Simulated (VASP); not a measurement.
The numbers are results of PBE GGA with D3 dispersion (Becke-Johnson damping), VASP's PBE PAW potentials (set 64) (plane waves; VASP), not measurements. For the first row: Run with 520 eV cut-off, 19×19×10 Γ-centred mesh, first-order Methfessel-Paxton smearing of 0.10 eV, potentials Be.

```
system    energy (eV/atom)
--------  ----------------
Be (hcp)           -4.1354
Be atom            -0.0387
```

The atom is a closed-shell singlet (2s²) in a large box without symmetry; no zero-point energy is added.

The cohesive energy of Be is the energy of the free atom less that of the crystal per atom: -0.0387 − (-4.1354) = 4.097 eV/atom. Measured: 3.320 eV/atom at 0 K (as given by Kittel, Introduction to Solid State Physics (2005); 0 K, 1 atm; zero-point vibration energy not added).

The solid is Be in the hcp structure.
